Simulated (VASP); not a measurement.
Level of theory: PBE GGA, VASP's PBE PAW potentials (set 64) (plane waves; VASP).

The input files of a VASP run:

### INCAR
```
ALGO = Normal
EDIFF = 1E-6
ENCUT = 300
GGA = PE
ISIF = 2
ISMEAR = 0
LASPH = T
LCHARG = F
LMAXMIX = 6
LREAL = F
LWAVE = F
NELM = 100
PREC = Accurate
SIGMA = 0.01
SYSTEM = WS2
```

KPOINTS:
```
Automatic mesh
0
Gamma
6 6 2
0 0 0
```

### POSCAR
```
WS2
1
    3.1842200000     0.0000000000     0.0000000000
   -1.5921100000     2.7576150000     0.0000000000
    0.0000000000     0.0000000000    12.9782800000
W S
2 4
Direct
  0.3314540000   0.6629720000   0.2488410000
  0.6692910000   0.3388330000   0.7505910000
  0.3361070000   0.6678340000   0.6318710000
  0.6705490000   0.3375540000   0.3692900000
  0.6643890000   0.3291880000   0.1289630000
  0.3282100000   0.6636190000   0.8704440000
```

POTCAR, in this order: W_sv S (PBE.64 set). Program: vasp_std.

At this cut-off the stress carries a Pulay error, which pulls relaxed volumes low.

Problem. What does the run give for the energy per atom (σ→0), pressure, largest force?

Solution. 
```
Quantity                       Result
---------------------  --------------
energy per atom (σ→0)  -7.880 eV/atom
pressure                     1.87 GPa
largest force              0.612 eV/Å
```

File OSZICAR:
```
...
DAV:   9    -0.472838134466E+02   -0.50093E-03   -0.43261E-02  3276   0.110E+00    0.895E-01
DAV:  10    -0.472825860099E+02    0.12274E-02   -0.22733E-02  3229   0.924E-01    0.258E-01
DAV:  11    -0.472823654028E+02    0.22061E-03   -0.30465E-03  2917   0.330E-01    0.115E-01
DAV:  12    -0.472823816820E+02   -0.16279E-04   -0.13875E-04  3154   0.652E-02    0.499E-02
DAV:  13    -0.472824100679E+02   -0.28386E-04   -0.52777E-05  3169   0.404E-02    0.246E-02
DAV:  14    -0.472824144331E+02   -0.43652E-05   -0.65439E-06  2778   0.127E-02    0.988E-03
DAV:  15    -0.472824151406E+02   -0.70745E-06   -0.80541E-07  2107   0.499E-03
   1 F= -.47282415E+02 E0= -.47282415E+02  d E =-.899485E-28
```

The structure comes from a computed database's WS2 entry; how it stands against other phases isn't given here. The cell was not relaxed at this level, atoms are displaced from their ideal sites.
